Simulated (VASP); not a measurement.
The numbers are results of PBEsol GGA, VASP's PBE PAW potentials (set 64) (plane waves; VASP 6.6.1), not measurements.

A VASP calculation is set up with these files.

KPOINTS:
```
k-points along high-symmetry lines
10
Line-mode
Reciprocal
  0.000000   0.000000   0.000000 ! GAMMA
  0.000000   0.000000   0.500000 ! X

  0.000000   0.000000   0.500000 ! X
  0.250000   0.250000   0.250000 ! P

  0.250000   0.250000   0.250000 ! P
  0.000000   0.500000   0.000000 ! N

  0.000000   0.500000   0.000000 ! N
  0.000000   0.000000   0.000000 ! GAMMA

  0.000000   0.000000   0.000000 ! GAMMA
  0.500000   0.500000  -0.500000 ! M

  0.500000   0.500000  -0.500000 ! M
  0.312305   0.687695  -0.312305 ! S

 -0.312305   0.312305   0.312305 ! S_0
  0.000000   0.000000   0.000000 ! GAMMA

  0.000000   0.000000   0.500000 ! X
 -0.124609   0.124609   0.500000 ! R

  0.500000   0.500000  -0.124609 ! G
  0.500000   0.500000  -0.500000 ! M
```

**POSCAR**
```
ZnCu2SnSe4
1
   -2.8310837047     2.8310837079     5.6499417904
    2.8310837047    -2.8310837079     5.6499417904
    2.8310837079     2.8310837047    -5.6499417904
Cu Zn Sn Se
2 1 1 4
Direct
  0.0000000000   0.0000000000   0.0000000000
  0.7500000000   0.2500000000   0.5000000000
  0.2500000000   0.7500000000   0.5000000000
  0.5000000000   0.5000000000   0.0000000000
  0.6396130725   0.6299412421   0.5309963924
  0.0989448496   0.1086166801   0.4690036076
  0.3700587579   0.9010551504   0.0096718305
  0.8913833199   0.3603869275   0.9903281695
```

### INCAR
```
SYSTEM = ZnCu2SnSe4
LWAVE = F
PREC = Accurate
NELM = 100
ICHARG = 11   ! fixed density
EDIFF = 1E-7   ! SCF stop (eV)
ALGO = Normal   ! blocked Davidson
LREAL = F
LCHARG = F
ISMEAR = 0   ! Gaussian
LORBIT = 11
LMAXMIX = 4   ! l cut-off of mixed one-centre charges
ENCUT = 400   ! plane-wave cut-off (eV)
LASPH = T
GGA = PS
SIGMA = 0.05   ! width (eV)
```

POTCAR, in this order: Cu Zn Sn_d Se (PBE.64 set). Program: vasp_std. Read from the step before: CHGCAR.

Output

OSZICAR:
```
       N       E                     dE             d eps       ncg     rms          rms(c)
DAV:   1     0.632809823703E+03    0.63281E+03   -0.27750E+04  7764   0.173E+03
DAV:   2     0.697466219443E+02   -0.56306E+03   -0.54979E+03  7802   0.452E+02
DAV:   3    -0.255155377518E+02   -0.95262E+02   -0.92625E+02  9204   0.188E+02
DAV:   4    -0.317264832482E+02   -0.62109E+01   -0.61463E+01  9528   0.474E+01
DAV:   5    -0.319865146360E+02   -0.26003E+00   -0.25955E+00 11056   0.107E+01
DAV:   6    -0.319938956638E+02   -0.73810E-02   -0.73787E-02 11167   0.151E+00
DAV:   7    -0.319940412509E+02   -0.14559E-03   -0.14558E-03 11480   0.230E-01
DAV:   8    -0.319940445539E+02   -0.33030E-05   -0.33030E-05 10905   0.331E-02
DAV:   9    -0.319940446526E+02   -0.98702E-07   -0.98400E-07 10749   0.545E-03
   1 F= -.31994045E+02 E0= -.31992064E+02  d E =-.396054E-02
```

OUTCAR:
```
 val. band max:        4.0219392011   @ k =   0.0000   0.0000   0.0000

 cond. band min:       4.1476744090   @ k =   0.0000   0.0000   0.5000



 k-point     1 :       0.0000    0.0000    0.0000
  band No.  band energies     occupation
      1     -18.1321      2.00000
      2     -18.1287      2.00000
      3     -18.1287      2.00000
      4     -18.0737      2.00000
      5     -18.0704      2.00000
      6     -10.4608      2.00000
      7      -9.1788      2.00000
      8      -9.1639      2.00000
      9      -9.1639      2.00000
     10      -3.9826      2.00000
     11      -3.2091      2.00000
     12      -3.1574      2.00000
     13      -3.1510      2.00000
     14      -3.1510      2.00000
     15      -3.0651      2.00000
     16      -1.6477      2.00000
     17      -1.0979      2.00000
     18      -0.7816      2.00000
     19      -0.2420      2.00000
     20      -0.1382      2.00000
     21      -0.1382      2.00000
     22       0.3692      2.00000
     23       0.3692      2.00000
     24       0.7458      2.00000
     25       0.7458      2.00000
     26       0.7836      2.00000
     27       1.5594      2.00000
     28       1.7154      2.00000
     29       1.8550      2.00000
     30       2.0950      2.00000
     31       2.1537      2.00000
     32       2.1537      2.00000
     33       2.3088      2.00000
     34       3.7569      2.00000
     35       3.9959      1.62980
     36       3.9959      1.62980
     37       4.0219      1.12647
     38       5.5865      0.00000
     39       6.2377      0.00000
     40       7.3631      0.00000
     41       7.3631      0.00000
     42       8.3632      0.00000
     43       8.9055      0.00000

 k-point     2 :       0.0000    0.0000    0.0556
  band No.  band energies     occupation
      1     -18.1321      2.00000
      2     -18.1287      2.00000
      3     -18.1287      2.00000
      4     -18.0737      2.00000
      5     -18.0705      2.00000
      6     -10.4455      2.00000
...
```

The band edges printed at the top of the OUTCAR mislead: 72 electrons fill 36 bands, and band 37 at Γ, the conduction band minimum, is counted as valence only because the smearing fills it more than half. By band count, the gap along this path is about 0.02 eV. The density is held fixed in this step, so its total energy and stress have no physical meaning. Unless said otherwise, spin-orbit coupling is left out, though it shifts the bands of the heavy elements here.

The structure was generated: ZnCu2SnSe4 was put into the kesterite type (I-4), a phase also known from measurement. It was relaxed first.
